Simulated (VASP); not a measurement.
All values below come from rev-vdW-DF2, VASP's PBE PAW potentials (set 64) (plane waves; VASP).

A VASP calculation is set up with these files.

POSCAR:
```
InAs
1
    0.0000000000     3.0760408047     3.0760408047
    3.0760408047     0.0000000000     3.0760408047
    3.0760408047     3.0760408047     0.0000000000
In As
1 1
Direct
  0.0000000000   0.0000000000   0.0000000000
  0.2500000000   0.2500000000   0.2500000000
```

**INCAR**
```
! general
SYSTEM  =InAs
PREC    =Accurate
ENCUT   =520
LREAL   =.False.
LASPH   =.True.

! electronic loop
EDIFF   =1E-7
NELM    =100
ALGO    =Normal
LMAXMIX =4

! smearing
ISMEAR  =1
SIGMA   =0.1

! functional
GGA     =MK
LUSE_VDW=.True.
AGGAC   =0.0
PARAM1  =0.1234568
PARAM2  =0.7114
ZAB_VDW =-1.8867

! ions
ISIF    =2

! output
LWAVE   =.False.
LCHARG  =.False.
```

KPOINTS:
```
kpoints
0
G
  10 10 10
```

POTCAR, in this order: In_d As (PBE.64 set). Program: vasp_std.

Output

### OSZICAR
```
       N       E                     dE             d eps       ncg     rms          rms(c)
DAV:   1     0.118608798944E+03    0.11861E+03   -0.85656E+03  1232   0.146E+03
DAV:   2     0.493333330969E+01   -0.11368E+03   -0.11010E+03  1267   0.321E+02
DAV:   3    -0.357504464717E+01   -0.85084E+01   -0.84420E+01  1597   0.930E+01
DAV:   4    -0.380175176074E+01   -0.22671E+00   -0.22656E+00  1396   0.171E+01
DAV:   5    -0.381154170070E+01   -0.97899E-02   -0.97896E-02  1777   0.309E+00    0.385E+00
DAV:   6    -0.355748926184E+01    0.25405E+00   -0.47487E-01  1811   0.123E+01    0.212E+00
DAV:   7    -0.353484507711E+01    0.22644E-01   -0.12677E-01  1670   0.327E+00    0.655E-01
DAV:   8    -0.353409365373E+01    0.75142E-03   -0.10892E-02  1501   0.151E+00    0.185E-01
DAV:   9    -0.353430578985E+01   -0.21214E-03   -0.10184E-03  1405   0.443E-01    0.114E-01
DAV:  10    -0.353434116002E+01   -0.35370E-04   -0.11712E-04  1877   0.139E-01    0.744E-02
DAV:  11    -0.353435034781E+01   -0.91878E-05   -0.55086E-05  1257   0.112E-01    0.668E-02
DAV:  12    -0.353435123847E+01   -0.89067E-06   -0.10084E-05  1297   0.259E-02    0.953E-03
DAV:  13    -0.353435126704E+01   -0.28564E-07   -0.11070E-06  1527   0.664E-03    0.773E-03
DAV:  14    -0.353435132709E+01   -0.60054E-07   -0.45816E-08   904   0.325E-03
   1 F= -.35343513E+01 E0= -.35344341E+01  d E =0.248300E-03
```

**OUTCAR**
```
------------------------ aborting loop because EDIFF is reached ----------------------------------------
  FORCE on cell =-STRESS in cart. coord.  units (eV):
  Direction    XX          YY          ZZ          XY          YZ          ZX
  --------------------------------------------------------------------------------------
  Total       -0.0066514     -0.0066514     -0.0066514      0.0000000      0.0000000      0.0000000
  in kB       -0.1830689     -0.1830689     -0.1830689      0.0000000      0.0000000      0.0000000
  external PRESSURE =      -0.1830689 kB  Pullay stress =       0.0000000 kB
  volume of cell :       58.21
      direct lattice vectors                 reciprocal lattice vectors
     0.000000000  3.076040805  3.076040805    -0.162546608  0.162546608  0.162546608
     3.076040805  0.000000000  3.076040805     0.162546608 -0.162546608  0.162546608
     3.076040805  3.076040805  0.000000000     0.162546608  0.162546608 -0.162546608
  FREE ENERGIE OF THE ION-ELECTRON SYSTEM (eV)
  ---------------------------------------------------
  free  energy   TOTEN  =        -3.5343513271 eV

  energy  without entropy=       -3.5345996273  energy(sigma->0) =       -3.53443409
```
(Selected blocks of OUTCAR.)

**OUTCAR**
```
 val. band max:        3.7926848856   @ k =   0.1000   0.0000   0.0000

 cond. band min:       3.9110530363   @ k =   0.0000   0.0000   0.0000


 Fermi energy:         3.8960215445

 k-point     1 :       0.0000    0.0000    0.0000
  band No.  band energies     occupation
      1     -10.3963      2.00000
      2     -10.3963      2.00000
      3     -10.3963      2.00000
      4     -10.2898      2.00000
      5     -10.2898      2.00000
      6      -7.6679      2.00000
      7       3.3144      2.00000
      8       3.9111      0.74875
      9       3.9111      0.74875
     10       3.9111      0.74874
     11       7.7445      0.00000
     12       7.7445      0.00000
     13       7.7446      0.00000

 k-point     2 :       0.1000    0.0000    0.0000
  band No.  band energies     occupation
      1     -10.4068      2.00000
      2     -10.3932      2.00000
      3     -10.3932      2.00000
      4     -10.2899      2.00000
      5     -10.2899      2.00000
      6      -7.5734      2.00000
      7       2.2621      2.00000
      8       3.7927      2.05651
      9       3.7927      2.05650
     10       4.6329     -0.00000
     11       7.7785      0.00000
     12       7.9211      0.00000
     13       7.9211      0.00000

 k-point     3 :       0.2000    0.0000    0.0000
  band No.  band energies     occupation
      1     -10.4330      2.00000
      2     -10.3854      2.00000
      3     -10.3854      2.00000
      4     -10.2895      2.00000
      5     -10.2895      2.00000
      6      -7.3055      2.00000
      7       0.9008      2.00000
      8       3.5251      2.00000
      9       3.5251      2.00000
     10       4.9579     -0.00000
     11       8.2801      0.00000
     12       8.2801      0.00000
     13       8.3269      0.00000

 k-point     4 :       0.3000    0.0000    0.0000
  band No.  band energies     occupation
      1     -10.4638      2.00000
      2     -10.3771      2.00000
      3     -10.3771      2.00000
...
```

Unless said otherwise, spin-orbit coupling is left out, though it shifts the bands of the heavy elements here.

The compound is InAs in the zinc blende structure. It was relaxed first. This run gives no gap, though real InAs is a semiconductor: at Γ the s-like conduction level (3.3144 eV) has fallen below the threefold p-like level (3.9111 eV), which is partly filled. The printed band maximum and minimum therefore don't bound a real gap.
